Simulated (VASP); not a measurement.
OSZICAR of a VASP run on MnO₂ (rutile):

OSZICAR:
```
       N       E                     dE             d eps       ncg     rms          rms(c)
DAV:   1     0.707804363748E+03    0.70780E+03   -0.31703E+04  7280   0.235E+03
DAV:   2     0.247332402304E+02   -0.68307E+03   -0.64519E+03  7674   0.630E+02
DAV:   3    -0.615429649326E+02   -0.86276E+02   -0.83764E+02  8954   0.209E+02
DAV:   4    -0.648018572065E+02   -0.32589E+01   -0.30696E+01  8456   0.363E+01
DAV:   5    -0.648573399047E+02   -0.55483E-01   -0.55370E-01  7442   0.536E+00    0.541E+01
DAV:   6    -0.576784222232E+02    0.71789E+01   -0.14270E+02  8702   0.122E+02    0.424E+01
DAV:   7    -0.523851217882E+02    0.52933E+01   -0.90723E+01  8836   0.120E+02    0.237E+01
DAV:   8    -0.503806664690E+02    0.20045E+01   -0.79794E+00  7458   0.308E+01    0.808E+00
DAV:   9    -0.501616884427E+02    0.21898E+00   -0.14012E+00  9200   0.122E+01    0.263E+00
DAV:  10    -0.501719701810E+02   -0.10282E-01   -0.14905E-01  7488   0.313E+00    0.156E+00
DAV:  11    -0.501696662410E+02    0.23039E-02   -0.12158E-02  8380   0.146E+00    0.730E-01
DAV:  12    -0.501682567445E+02    0.14095E-02   -0.12145E-02  8490   0.172E+00    0.254E-01
DAV:  13    -0.501683464145E+02   -0.89670E-04   -0.91621E-04  7632   0.251E-01    0.615E-02
DAV:  14    -0.501683353311E+02    0.11083E-04   -0.15711E-04  9796   0.116E-01    0.420E-02
DAV:  15    -0.501683313199E+02    0.40113E-05   -0.42667E-05  7604   0.875E-02    0.154E-02
DAV:  16    -0.501683316384E+02   -0.31850E-06   -0.36000E-06  6714   0.267E-02
   1 F= -.40963368E+02 E0= -.40963080E+02  d E =-.409634E+02  mag=    -0.0000
```

Problem. Which electronic solver shows in the log?

Solution. It is blocked Davidson (ALGO = Normal, or the opening steps of other solvers). The INCAR had ALGO = Normal.

Problem. How was spin treated?

Solution. Collinear spin (ISPIN = 2): the summary line carries one mag value, 0.00 μB in the cell. The order is antiferromagnetic: the two Mn moments, 2.24 and -2.24 μB, cancel.

Problem. Can the final energy be trusted as converged?

Solution. The calculation finished and met its thresholds. It stopped with EDIFF = 1E-6, NELM = 100, NSW = 40 and EDIFFG = -0.02 after 1 ionic step (PBEsol GGA, plane waves, VASP's PBE PAW potentials (set 64)).

The compound is MnO2 in the rutile structure. This run relaxes it under an external pressure of 30 GPa, so F in the summary line is the enthalpy E + PV, while the DAV lines give E alone.
